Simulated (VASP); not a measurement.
Calculation: optB88-vdW, VASP's PBE PAW potentials (set 64) (plane waves; VASP).

Input for VASP

### POSCAR
```
EuO
4.8548890
  0.0000000000   0.4999999582   0.4999999582
  0.4999999582   0.0000000000   0.4999999582
  0.4999999582   0.4999999582   0.0000000000
Eu O
1 1
Direct
  0.0000000000   0.0000000000   0.0000000000
  0.5000000000   0.5000000000   0.5000000000
```

KPOINTS:
```
K-points
0
gamma
9 9 9
0 0 0
```

**INCAR**
```
LCHARG = .False.
LWAVE = .False.
ISIF = 2   # forces and stress, cell fixed
EDIFF = 1E-7   # SCF stop (eV)
ISMEAR = 0   # Gaussian
LASPH = .True.
SYSTEM = EuO
PREC = Accurate
SIGMA = 0.05   # width (eV)
NELM = 100
ENCUT = 520   # plane-wave cut-off (eV)
PARAM2 = 0.22
ALGO = Normal   # blocked Davidson
AGGAC = 0.0
LUSE_VDW = .True.
PARAM1 = 0.1833333333
GGA = BO
LMAXMIX = 6   # l cut-off of mixed one-centre charges
LREAL = .False.   # projection in real space or not
```

POTCAR, in this order: Eu_2 O (PBE.64 set). Program: vasp_std.

The run wrote:

### OUTCAR
```
 ion  position               nearest neighbor table
   1  0.000  0.000  0.000-   2 2.43   2 2.43   2 2.43   2 2.43   2 2.43   2 2.43
   2  0.500  0.500  0.500-   1 2.43   1 2.43   1 2.43   1 2.43   1 2.43   1 2.43
  LATTYP: Found a face centered cubic cell.
 ALAT       =     4.8548885938
 Subroutine PRICEL returns:
 Original cell was already a primitive cell.
 Subroutine GETGRP returns: Found 48 space group operations
The static configuration has the point symmetry O_h .
The dynamic configuration has the point symmetry O_h .
 Subroutine INISYM returns: Found 48 space group operations
 Subroutine IBZKPT returns following result:
 Found     35 irreducible k-points:

 Following reciprocal coordinates:
            Coordinates               Weight
  0.000000  0.000000  0.000000      1.000000
  0.111111  0.000000  0.000000      8.000000
  0.222222  0.000000  0.000000      8.000000
  0.333333  0.000000  0.000000      8.000000
  0.444444  0.000000  0.000000      8.000000
  0.111111  0.111111  0.000000      6.000000
  0.222222  0.111111  0.000000     24.000000
  0.333333  0.111111  0.000000     24.000000
  0.444444  0.111111  0.000000     24.000000
 -0.444444  0.111111  0.000000     24.000000
 -0.333333  0.111111  0.000000     24.000000
 -0.222222  0.111111  0.000000     24.000000
 -0.111111  0.111111  0.000000     12.000000
  0.222222  0.222222  0.000000      6.000000
  0.333333  0.222222  0.000000     24.000000
  0.444444  0.222222  0.000000     24.000000
 -0.444444  0.222222  0.000000     24.000000
 -0.333333  0.222222  0.000000     24.000000
 -0.222222  0.222222  0.000000     12.000000
  0.333333  0.333333  0.000000      6.000000
  0.444444  0.333333  0.000000     24.000000
 -0.444444  0.333333  0.000000     24.000000
 -0.333333  0.333333  0.000000     12.000000
  0.444444  0.444444  0.000000      6.000000
...
```

### OSZICAR
```
       N       E                     dE             d eps       ncg     rms          rms(c)
DAV:   1     0.101667063798E+03    0.10167E+03   -0.62275E+03   802   0.122E+03
DAV:   2    -0.352833655962E+01   -0.10520E+03   -0.98280E+02  1202   0.333E+02
DAV:   3    -0.116052415225E+02   -0.80769E+01   -0.78417E+01  1188   0.982E+01
DAV:   4    -0.117146592268E+02   -0.10942E+00   -0.10921E+00  1251   0.968E+00
DAV:   5    -0.117151389365E+02   -0.47971E-03   -0.47961E-03  1117   0.549E-01    0.192E+01
DAV:   6    -0.956325288996E+01    0.21519E+01   -0.14231E+01  1230   0.330E+01    0.193E+01
DAV:   7    -0.947981999805E+01    0.83433E-01   -0.48655E-01  1171   0.690E+00    0.115E+01
DAV:   8    -0.948139356398E+01   -0.15736E-02   -0.91019E-02  1166   0.393E+00    0.412E-01
DAV:   9    -0.948122138315E+01    0.17218E-03   -0.20371E-03  1044   0.436E-01    0.162E-01
DAV:  10    -0.948145867491E+01   -0.23729E-03   -0.53546E-04  1071   0.271E-01    0.676E-02
DAV:  11    -0.948145894045E+01   -0.26553E-06   -0.19243E-05  1196   0.513E-02    0.150E-02
DAV:  12    -0.948146026482E+01   -0.13244E-05   -0.39788E-06   848   0.199E-02    0.162E-03
DAV:  13    -0.948146028044E+01   -0.15623E-07   -0.16858E-07   878   0.467E-03
   1 F= -.94814603E+01 E0= -.94814603E+01  d E =-.106032E-17
```

File OUTCAR:
```
------------------------ aborting loop because EDIFF is reached ----------------------------------------
  FORCE on cell =-STRESS in cart. coord.  units (eV):
  Direction    XX          YY          ZZ          XY          YZ          ZX
  --------------------------------------------------------------------------------------
  Total        1.5329127      1.5329127      1.5329127      0.0000000      0.0000000      0.0000000
  in kB       85.8519567     85.8519567     85.8519567      0.0000000      0.0000000      0.0000000
  external PRESSURE =      85.8519567 kB  Pullay stress =       0.0000000 kB
  volume of cell :       28.61
      direct lattice vectors                 reciprocal lattice vectors
     0.000000000  2.427444297  2.427444297    -0.205977950  0.205977950  0.205977950
     2.427444297  0.000000000  2.427444297     0.205977950 -0.205977950  0.205977950
     2.427444297  2.427444297  0.000000000     0.205977950  0.205977950 -0.205977950
  FREE ENERGIE OF THE ION-ELECTRON SYSTEM (eV)
  ---------------------------------------------------
  free  energy   TOTEN  =        -9.4814602804 eV

  energy  without entropy=       -9.4814602804  energy(sigma->0) =       -9.48146028
```
(Selected blocks of OUTCAR.)

The 4f electrons are frozen in the core of the lanthanide potential, so 4f levels, which can set the real gap, and their magnetism are missing.

The compound is EuO in the rock salt structure. This cell is one point of a volume scan, at 0.94 of the reference volume.
